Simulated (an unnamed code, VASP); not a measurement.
# Cross-check of GeF2 between VASP and the unnamed code

Wanted: the spread between two codes on one cell, functional and k mesh. The cell is taken from a series of runs on this material, whose earlier steps may have relaxed, scaled, displaced or heated it; both programs get it as it stands.

Program: the unnamed code. Level of theory: plane waves, with VASP 6.6.1 beside it; PBEsol. Results are calculated unless marked as measured.

### 1. The structure

The cell holds 6 atoms: 2 Ge and 4 F. Cell: a = 3.537 Å, b = 6.127 Å, c = 27.600 Å, α = 90.0°, β = 90.0°, γ = 90.0°. It derives from GeF2. Vacuum lies along c.

### 2. VASP: single point, PBEsol, pair 1

With cell and atoms fixed, the geometry can't cause a difference; cores, projectors, grids and the points listed under the comparison can.

Lines of VASP's logs that name or quote its potential files are left out.

INCAR

```
SYSTEM = GeF2
PREC = Accurate
ENCUT = 520
EDIFF = 1E-06
NELM = 120
ISMEAR = 0
SIGMA = 0.02
LREAL = .FALSE.
ALGO = Normal
GGA = PS
NBANDS = 34
LORBIT = 11
LWAVE = .FALSE.
LCHARG = .FALSE.
ISIF = 2
LDIPOL = .TRUE.
IDIPOL = 3
DIPOL = 0.5 0.5 0.362
LVHAR = .TRUE.
LASPH = .TRUE.
GGA_COMPAT = .FALSE.
EFERMI = MIDGAP
NELMDL = -8
KPAR = 2
```

POSCAR

```
GeF2
1.0
    3.5372703465      0.0000000000      0.0000000000
    0.0000000000      6.1267319602      0.0000000000
    0.0000000000      0.0000000000     27.6000000000
Ge F
2 4
Direct
    1.0000000000      0.9856488643      0.3618710340
    0.5000000000      0.5143511357      0.3627666471
    1.0000000000      0.4311984413      0.3982717682
    0.5000000000      0.7354682253      0.3966711672
    0.5000000000      0.0688015587      0.3263659129
    1.0000000000      0.7645317747      0.3279665139
```

KPOINTS

```
Automatic mesh
0
Gamma
6 4 1
0 0 0
```

The projector-augmented-wave data sets are Ge_d and F (PBE family, release 64).

The run is started by

```
$ mpirun -np 2 vasp_std
```

Numbers of over 12 decimals in the logs are rounded to 6 here.

Log:

```text
[banner, memory and clock lines left out]
running    2 mpi-ranks, on    1 nodes
 distrk:  each k-point on    1 cores,    2 groups
 distr:  one band on    1 cores,    1 groups

 POSCAR found type information on POSCAR GeF
 POSCAR found :  2 types and       6 ions
|                                                                             |
|               ----> ADVICE to this user running VASP <----                  |
|                                                                             |
|     You enforced a specific xc type in the INCAR file but a different       |
|     [... a line on the potential file left out ...]
|     I HOPE YOU KNOW WHAT YOU ARE DOING!                                     |
|                                                                             |

 LDA part: xc-table for (Slater+PW92), standard interpolation
 POSCAR, INCAR and KPOINTS ok, starting setup
 FFT: planning ... GRIDC
 FFT: planning ... GRID_SOFT
 FFT: planning ... GRID
 WAVECAR not read
 entering main loop
       N       E                     dE             d eps       ncg     rms          rms(c)
DAV:   1     0.599999480146E+03    0.60000E+03   -0.24697E+04  1016   0.157E+03
DAV:   2     0.894800517153E+02   -0.51052E+03   -0.49983E+03  1256   0.361E+02
DAV:   3    -0.249579642680E+02   -0.11444E+03   -0.11281E+03   960   0.193E+02
DAV:   4    -0.307530258934E+02   -0.57951E+01   -0.57798E+01  1040   0.545E+01
DAV:   5    -0.309010575383E+02   -0.14803E+00   -0.14780E+00  1126   0.898E+00
DAV:   6    -0.309058234585E+02   -0.47659E-02   -0.47650E-02  1182   0.152E+00
DAV:   7    -0.309058942493E+02   -0.70791E-04   -0.70787E-04  1134   0.160E-01
DAV:   8    -0.309058987690E+02   -0.45197E-05   -0.45195E-05  1168   0.359E-02    0.102E+01
DAV:   9    -0.284270551724E+02    0.24788E+01   -0.10175E+01  1284   0.417E+01    0.417E+00
DAV:  10    -0.284092489867E+02    0.17806E-01   -0.89556E-01   864   0.629E+00    0.253E+00
DAV:  11    -0.283776644746E+02    0.31585E-01   -0.14722E-01  1148   0.571E+00    0.649E-01
DAV:  12    -0.283767725096E+02    0.89197E-03   -0.31354E-02  1292   0.317E+00    0.149E-01
DAV:  13    -0.283772722352E+02   -0.49973E-03   -0.43537E-03  1104   0.615E-01    0.932E-02
DAV:  14    -0.283777577377E+02   -0.48550E-03   -0.15917E-03  1092   0.295E-01    0.485E-02
[...]
DAV:  20    -0.283782655209E+02   -0.52793E-04   -0.53457E-06   788   0.215E-02    0.155E-03
DAV:  21    -0.283783125015E+02   -0.46981E-04   -0.22349E-06   742   0.979E-03    0.237E-03
DAV:  22    -0.283783366561E+02   -0.24155E-04   -0.10320E-06   664   0.111E-02    0.459E-04
DAV:  23    -0.283783498972E+02   -0.13241E-04   -0.63335E-07   688   0.496E-03    0.800E-04
DAV:  24    -0.283783573444E+02   -0.74472E-05   -0.24995E-07   688   0.418E-03    0.541E-04
DAV:  25    -0.283783608142E+02   -0.34698E-05   -0.11144E-07   708   0.274E-03    0.146E-04
DAV:  26    -0.283783626252E+02   -0.18110E-05   -0.49134E-08   692   0.164E-03    0.177E-04
DAV:  27    -0.283783634023E+02   -0.77705E-06   -0.17941E-08   668   0.137E-03
   1 F= -.28378363E+02 E0= -.28378363E+02  d E =0.000000E+00
```

Parts of OUTCAR (step 2):

```text
ion  position               nearest neighbor table
   1  0.000  0.986  0.362-   6 1.65   5 2.09   5 2.09
   2  0.500  0.514  0.363-   4 1.65   3 2.09   3 2.09
   3  0.000  0.431  0.398-   2 2.09   2 2.09
   4  0.500  0.735  0.397-   2 1.65
   5  0.500  0.069  0.326-   1 2.09   1 2.09
   6  0.000  0.765  0.328-   1 1.65

  LATTYP: Found a simple orthorhombic cell.
 ALAT       =     3.5372703465
 B/A-ratio  =     1.7320508076
 C/A-ratio  =     7.8026266857

 Subroutine GETGRP returns: Found  4 space group operations
 (whereof  2 operations were pure point group operations)

The static configuration has the point symmetry C_1h.
 The point group associated with its full space group is C_2h.

 Found     12 irreducible k-points:

   k-points           NKPTS =     12   k-points in BZ     NKDIM =     12   number of bands    NBANDS=     34

   dimension x,y,z NGX =    28 NGY =   48 NGZ =  210
   dimension x,y,z NGXF=    56 NGYF=   96 NGZF=  420

   ENCUT  =  520.0 eV  38.22 Ry    6.18 a.u.   6.58 11.39 51.32*2*pi/ulx,y,z

   NELECT =      56.0000    total number of electrons

 k-points in reciprocal lattice and weights: Automatic mesh
   0.00000000  0.00000000  0.00000000       0.042
   0.16666667  0.00000000  0.00000000       0.083
   0.33333333  0.00000000  0.00000000       0.083
   0.50000000  0.00000000  0.00000000       0.042
   0.00000000  0.25000000  0.00000000       0.083
   0.16666667  0.25000000  0.00000000       0.167
   0.33333333  0.25000000  0.00000000       0.167
   0.50000000  0.25000000  0.00000000       0.083
   0.00000000  0.50000000  0.00000000       0.042
   0.16666667  0.50000000  0.00000000       0.083
   0.33333333  0.50000000  0.00000000       0.083
   0.50000000  0.50000000  0.00000000       0.042

 dipolmoment           0.000000      0.000000      0.000002 electrons x Angstroem

 average (electrostatic) potential at core
       1 -83.3511       2 -83.3511       3 -83.9137       4 -85.3733       5 -83.9137
       6 -85.3733

 E-fermi :  -4.0325

 k-point     1 :       0.0000    0.0000    0.0000
  band No.  band energies     occupation
    ...
     24      -9.3748      2.00000
     25      -9.0509      2.00000
     26      -8.4302      2.00000
     27      -7.1891      2.00000
     28      -6.0479      2.00000
     29      -2.2284      0.00000
     30      -1.5433      0.00000
     31       0.9417      0.00000
     32       1.0735      0.00000
     33       1.2857      0.00000
    ...

 k-point     2 :       0.1667    0.0000    0.0000
  band No.  band energies     occupation
    ...
     24      -9.3345      2.00000
     25      -8.9486      2.00000
     26      -8.4620      2.00000
     27      -6.8095      2.00000
     28      -5.9588      2.00000
     29      -1.6551      0.00000
     30      -1.4115      0.00000
     31       0.8099      0.00000
     32       1.2996      0.00000
     33       1.4132      0.00000
    ...

 k-point     3 :       0.3333    0.0000    0.0000
  band No.  band energies     occupation
    ...
     24      -9.2035      2.00000
     25      -8.7889      2.00000
     26      -8.5503      2.00000
     27      -6.1792      2.00000
     28      -5.8366      2.00000
     29      -1.1908      0.00000
     30      -0.6673      0.00000
     31       0.4260      0.00000
     32       0.5319      0.00000
     33       1.9800      0.00000
    ...

  Total        0.6960183     14.5722917      5.6115045      0.0000000      7.2702449      0.0000000
  in kB        1.8643395     39.0330261     15.0308548      0.0000000     19.4739212      0.0000000
  external PRESSURE =      18.6427401 kB  Pullay stress =       0.0000000 kB

  energy-cutoff  :      520.00
  volume of cell :      598.14
      direct lattice vectors                 reciprocal lattice vectors
     3.537270347  0.000000000  0.000000000     0.282703865  0.000000000  0.000000000
     0.000000000  6.126731960  0.000000000     0.000000000  0.163219153  0.000000000
     0.000000000  0.000000000 27.600000000     0.000000000  0.000000000  0.036231884

 POSITION                                       TOTAL-FORCE (eV/Angst)
 -----------------------------------------------------------------------------------
      0.00000      6.03881      9.98764         0.000000      4.339119      2.730243
      1.76864      3.15129     10.01236         0.000000     -4.339119     -2.730243
      0.00000      2.64184     10.99230         0.000000      0.047804      0.058225
      1.76864      4.50602     10.94812         0.000000      3.842528      3.042798
      1.76864      0.42153      9.00770         0.000000     -0.047804     -0.058225
      0.00000      4.68408      9.05188         0.000000     -3.842528     -3.042798
 -----------------------------------------------------------------------------------
    total drift:                                0.000000      0.000131      0.000365

  FREE ENERGIE OF THE ION-ELECTRON SYSTEM (eV)
  ---------------------------------------------------
  free  energy   TOTEN  =       -28.3783634023 eV

  energy  without entropy=      -28.3783634023  energy(sigma->0) =      -28.37836340

 vacuum level on the upper side and lower side of the slab         1.181         1.181

 total charge
# of ion       s       p       d       tot
------------------------------------------
    1        1.350   0.782  10.191  12.323
    2        1.350   0.782  10.191  12.323
    3        1.745   4.311   0.000   6.056
    4        1.751   4.399   0.000   6.150
    5        1.745   4.311   0.000   6.056
    6        1.751   4.399   0.000   6.150
--------------------------------------------------
tot          9.692  18.985  20.382  49.059

[... 3 further parts left out ...]
```

The run ends at a pressure of 1.86 GPa, with forces up to 5.1 eV/Å.

### 3. The unnamed code: single point, PBEsol, pair 1

The unnamed code runs on its default PAW (the set named soft_2) files.

The same cell, functional, mesh and smearing now go to the unnamed code, which takes its cutoff from its data sets.

input.yaml

```yaml
crystal:
  lattice:
    - [3.5372703465, 0.0, 0.0]
    - [0.0, 6.1267319602, 0.0]
    - [0.0, 0.0, 27.6]
  atoms:
    - { symbol: Ge, position: [0.0, -0.0143511357, 0.361871034] }
    - { symbol: Ge, position: [0.5, 0.5143511357, 0.3627666471] }
    - { symbol: F, position: [0.0, 0.4311984413, 0.3982717682] }
    - { symbol: F, position: [0.5, 0.7354682253, 0.3966711672] }
    - { symbol: F, position: [0.5, 0.0688015587, 0.3263659129] }
    - { symbol: F, position: [1.0, 0.7645317747, 0.3279665139] }
  periodic: [true, true, false]
kpoints:
  mp_grid: { grid: [6, 4, 1] }
hamiltonian:
  xc: pbesol
scf:
  occupations: { method: gaussian, width: 0.02 }
output:
  forces: true
  stress: true
  eigenvalues: true
```

The run is started by

```
$ dft run input.yaml --threads 8 --pin off --max-ram 14336MiB --backend cpu --events-out ev --progress --plain --runs-dir out
```

Log:

```text
Engine: dft, x86_64-unknown-linux-gnu
Pseudopotentials: kind: paw
Pseudopotential: Ge, paw, valence charge 14, recommended cutoff 420 eV (normal), Ge.paw
Pseudopotential: F, paw, valence charge 7, recommended cutoff 420 eV (normal), F.paw
Functional definition: PBEsol
  exchange = pbesol_x
  correlation = pbesol_c
Crystal: 6 atoms, lattice volume = 598.145 Å³
Basis set: ecut = 420 eV, 11655 PW (Γ), exchange–correlation on 48×90×384 points (8 copies of the dense FFT grid, shifted against one another)
Bands: 34, of which v1, the nominal top of the filled ones, is band 28 counted from 1 (27 counted from 0)
Symmetry: 4 space group operations
Space group: P21/m (ITA 11), of the structure as read, at distance tolerance 8.4e-5 Å
k-points: 12 of 24
Non-local potential: Ge, projectors of the file, l = 0: 2, l = 1: 2, l = 2: 3, l = 3: 1
Non-local potential: F, projectors of the file, l = 0: 2, l = 1: 2, l = 2: 1
PAW form: soft (Blöchl's): semilocal exchange-correlation on the pseudo side does not see the compensation charge
PAW frozen core: Ge, regenerated for the run's functional, and the local potential with it (the file was generated under x = pbe(κ = 0.804, μ = 0.219515), c = pbe(β = 0.066725))
PAW frozen core: F, regenerated for the run's functional, and the local potential with it (the file was generated under x = pbe(κ = 0.804, μ = 0.219515), c = pbe(β = 0.066725))
PAW one-centre angular grid: Ge, 590 points (default); XC on 64 Gauss nodes
PAW one-centre angular grid: F, 110 points (default); XC on 64 Gauss nodes
Initial density: superposition of atomic densities (neutral atoms: chi_scale 0, normalization atom), corrected by the library's trained network
Initial wavefunctions: pseudopotential atomic-orbital guess
Functional: x = pbesol(κ = 0.804, μ = 0.123457), c = pbesol(β = 0.046)
SCF iter   1: F=—  HF=-11708.340108 eV  |F-HF|=—  |Δ(HF+E_count)|=         —  Δρ=4.68e-3  dr2=1.14e-1  ethr=1.77e-3  ⟨swp⟩=10.8  Hψ=2296  notcnv=0
preconditioner: auto → Resta (q_TF=auto, 1.838 Å⁻¹)  ε∞=1.3  [insulator: Δε(μ)=3.582 eV  Ē_g=19.908 eV  σ=0.020 eV  W_gap=1.00  n_scr=52 (ndim 8)  ℏωp=11.4 eV  f_vac=0.830  D(μ)=0.00/eV (n_scr^D=0)  ε∞_Penn≈1.3  vacuum switching on, ρ_ref=2.9e-2 e/Å³]
SCF iter   2: F=—  HF=-11708.322449 eV  |F-HF|=—  |Δ(HF+E_count)|=   1.77e-2  Δρ=2.77e-3  dr2=3.39e-2  ethr=2.03e-4  ⟨swp⟩=4.5  Hψ=1100  notcnv=0  defer=21
SCF iter   3: F=—  HF=-11708.315366 eV  |F-HF|=—  |Δ(HF+E_count)|=   7.08e-3  Δρ=6.53e-4  dr2=2.36e-3  ethr=6.06e-5  ⟨swp⟩=2.6  Hψ=644  notcnv=0  defer=21
SCF iter   4: F=—  HF=-11708.316074 eV  |F-HF|=—  |Δ(HF+E_count)|=   7.07e-4  Δρ=3.37e-4  dr2=4.37e-4  ethr=4.22e-6  ⟨swp⟩=3.4  Hψ=757  notcnv=0  defer=21
SCF iter   5: F=—  HF=-11708.316257 eV  |F-HF|=—  |Δ(HF+E_count)|=   1.84e-4  Δρ=9.59e-5  dr2=3.94e-5  ethr=7.80e-7  ⟨swp⟩=2.6  Hψ=780  notcnv=0  defer=21
SCF iter   6: F=—  HF=-11708.316426 eV  |F-HF|=—  |Δ(HF+E_count)|=   1.69e-4  Δρ=2.70e-5  dr2=2.20e-6  ethr=7.03e-8  ⟨swp⟩=2.8  Hψ=694  notcnv=0  defer=21
SCF iter   7: F=—  HF=-11708.316429 eV  |F-HF|=—  |Δ(HF+E_count)|=   2.35e-6  Δρ=6.72e-6  dr2=1.10e-7  ethr=3.92e-9  ⟨swp⟩=2.8  Hψ=780  notcnv=0  defer=21
SCF iter   8: F=-11708.316429 eV  HF=-11708.316429 eV  |F-HF|=3.46e-8  |Δ(HF+E_count)|=   4.06e-7  Δρ=1.08e-6  dr2=4.37e-9  ethr=1.79e-10  ⟨swp⟩=16.3  Hψ=2252  notcnv=0
SCF 1 converged in 8 iterations: F = -11708.316429 eV  dr2 = 4.37e-9
  greatest PAW one-centre occupation: 0.999 electrons in one spin orbital (limit 2), on the Ge atom at site 1 (counted from 0), in its partial waves of l = 2
SCF converged after 8 iterations
Free energy (F): -11708.316429 eV
Harris-Foulkes:  -11708.316429 eV  (|F-HF|=3.46e-8)
Internal energy: -11708.316429 eV  (E = F + TS)
E sigma→0 (E₀):  -11708.316429 eV
Fermi energy:    -5.201970 eV
--- Per-component energies (eV) ---
  E_band       = -1154.847816
  E_kinetic    = 1046.973648
  E_local      = -85741.119112  (includes V_loc(G=0)·N_el)
  E_nonlocal   = 1129.609010
  E_hartree    = 41906.615158
  E_xc         = -463.140845
  E_vxc        = -532.802036  (∫ρ·V_xc dr)
  E_paw        = -4723.184673  (= ΣΔE_a)
  E_vpaw       = -870.747356  (= ΣTr[D̂ρ^β])
  E_aug_tail   = 0.008739  (compensation charges beyond the density's cutoff)
  E_ewald      = 35133.916003
  E_core_change = 2.005643  (= ΣΔE_core)
  E_smearing   = -0.000000  (= −TS)
  E_closure    = 0.000000  (closes the sum)
  Σ components = -11708.316429   (vs F -11708.316429, Δ=0.00e0)
--- Forces (eV/Å), atoms counted from 1 ---
  atom   1  Ge     0.00000000     4.27158112     2.65545103
  atom   2  Ge    -0.00000000    -4.27158112    -2.65545103
  atom   3  F      0.00000000     0.06273028     0.02612414
  atom   4  F      0.00000000     3.77928074     3.00502115
  atom   5  F     -0.00000000    -0.06273028    -0.02612414
  atom   6  F     -0.00000000    -3.77928074    -3.00502115
  max |Σ_I F_I| component: 0.00e0 eV/Å
--- 2D stress c σ (N/m, compression-positive) ---
        0.446359      -0.000000       0.000000
       -0.000000      10.742270       0.000000
        0.000000       0.000000       0.000000
  P = ½ c Tr σ = 5.5943 N/m
--- Band table (eV; the first three rows and the last of 12) ---
  k-point 0: bands = [... 24 lower, -10.2195, -9.6036, -8.3570, -7.2271, -3.3848, -2.7054, -0.2439 (-0.2505°), -0.1198 (-0.1362°), ... 2 higher]
  k-point 1: bands = [... 24 lower, -10.0771, -9.6728, -8.1696, -7.3131, -3.3166, -2.6287, -0.1789 (-0.1801°), 0.0283 (0.0235°), ... 2 higher]
  k-point 2: bands = [... 24 lower, -9.9574, -9.7602, -7.9251, -7.4728, -3.1856, -2.5951, -0.4469 (-0.4469°), 0.1814 (0.1813°), ... 2 higher]
  k-point 11: bands = [... 24 lower, -9.7285, -9.7285, -7.1752, -7.1752, -1.9909, -1.9909, -0.9709, -0.9709, ... 2 higher]
  ° read free of the cell's end (the report's vacuum.weakly_bound_levels)
```

It took 1.5 s on 8 threads of Intel Xeon 6975P-C (Granite Rapids), shared host.

Reading the cycles: dr2 is the Hartree energy of the density residual (eV), the measure of convergence; HF is the Harris–Foulkes estimate of the energy, which meets the free energy F at convergence.

### 4. Differences

Known differences besides the potentials themselves: the unnamed code cuts the interaction across the vacuum, VASP repeats the sheet with a dipole correction (LDIPOL); the cutoff is 420 eV in the unnamed code and 520 eV in VASP; the unnamed code makes its cores anew for this functional, VASP keeps those of its PBE data sets. Total energies have different zeros and are not compared.

Both answers:

```
              quantity  unnamed  VASP  difference
gap on the k mesh (eV)   3.634  3.608      +0.026
```

Forces (eV/Å; atoms numbered as in POSCAR):

```
atom        unnamed x, y, z           VASP x, y, z
 Ge1    0.000, 4.272, 2.655    0.000, 4.339, 2.730
 Ge2  0.000, -4.272, -2.655  0.000, -4.339, -2.730
  F3    0.000, 0.063, 0.026    0.000, 0.048, 0.058
  F4    0.000, 3.779, 3.005    0.000, 3.843, 3.043
  F5  0.000, -0.063, -0.026  0.000, -0.048, -0.058
  F6  0.000, -3.779, -3.005  0.000, -3.843, -3.043
```

The forces differ by 43 meV/Å r.m.s., which is 1.8 % of the r.m.s. force of 2.364 eV/Å (both taken over all components). A gap on the mesh is an upper bound, since the band edges may lie between its points. Where the cell holds vacuum, a pressure given here is an average over it and none of the material.

(Part 1 of 2 ends here.)

[Lines on the potential files, build, host, timing and source positions are cut from VASP's logs without a mark.]

[Logs are printed without paths, hosts, clocks, repeated set-up lines and the standing remarks that a program may print on its own settings, such as how far it seeks lower states.]

[Hosts, paths, dates, database ids (printed as entryN), source tags and the programs' standing remarks are cut or masked in the printed files.]

[VASP runs that did not converge can be left out without a line of their own.]
